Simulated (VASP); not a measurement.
VASP runs on Rb3Sb2Au3 (space group R-3m) share one base input (LDA (Ceperley-Alder, Perdew-Zunger), plane waves, VASP's LDA PAW potentials (set 64)) and change the settings named in each case.

INCAR:
```
# general
SYSTEM  = Rb3Sb2Au3
PREC    = Accurate
ENCUT   = 300
LREAL   = .FALSE.
LASPH   = .TRUE.

# electronic loop
EDIFF   = 1E-6
NELM    = 100
ALGO    = Normal
LMAXMIX = 6

# smearing
ISMEAR  = -1
SIGMA   = 0.02

# ions
ISIF    = 2

# output
LWAVE   = .FALSE.
LCHARG  = .FALSE.
```

### KPOINTS
```
Automatic mesh
0
G
3 3 3
0 0 0
```

File POSCAR:
```
Rb3Sb2Au3
1
    3.2651050000     1.8851090000     7.3098800000
   -3.2651050000     1.8851090000     7.3098800000
    0.0000000000    -3.7702190000     7.3098800000
Rb Sb Au
3 2 3
Direct
  0.5000000000   0.5000000000   0.5000000000
  0.9193770000   0.9193770000   0.9193770000
  0.0806230000   0.0806230000   0.0806230000
  0.2472400000   0.2472400000   0.2472400000
  0.7527600000   0.7527600000   0.7527600000
  0.5000000000   0.0000000000   0.5000000000
  0.5000000000   0.5000000000   0.0000000000
  0.0000000000   0.5000000000   0.5000000000
```

POTCAR, in this order: Rb_sv Sb Au (LDA.64 set). Program: vasp_std.

| change | E(σ→0) (eV/atom) | pressure (GPa) | largest force (eV/Å) | gap on the mesh (eV) |
|---|---|---|---|---|
| base run | -3.6678 | -2.64 | 0.404 | 1.23 |
| GGA = PS, POTCAR Rb_sv Sb Au (PBE.64 set) | -3.4012 | -1.18 | 0.204 | 1.27 |
| GGA_COMPAT = .FALSE., LNONCOLLINEAR = .TRUE., LSORBIT = .TRUE., MAGMOM = 0.0 0.0 0.0 0.0 0.0 0.0 0.0 0.0 0.0 0.0 0.0 0.0 0.0 0.0 0.0 0.0 0.0 0.0 0.0 0.0 0.0 0.0 0.0 0.0, program vasp_ncl | -3.7916 | -2.82 | 0.480 | 1.14 |
| KPOINTS 5×5×5 Γ-centred mesh | -3.6708 | -2.69 | 0.350 | 1.11 |
 Energies of different potentials or functionals have different zeros. At this cut-off the stress carries a Pulay error, which pulls relaxed volumes low.

The structure comes from a computed database's Rb3Sb2Au3 entry (R-3m); how it stands against other phases isn't given here. The cell was not relaxed at this level, forces remain on its atoms, and it may have been scaled.
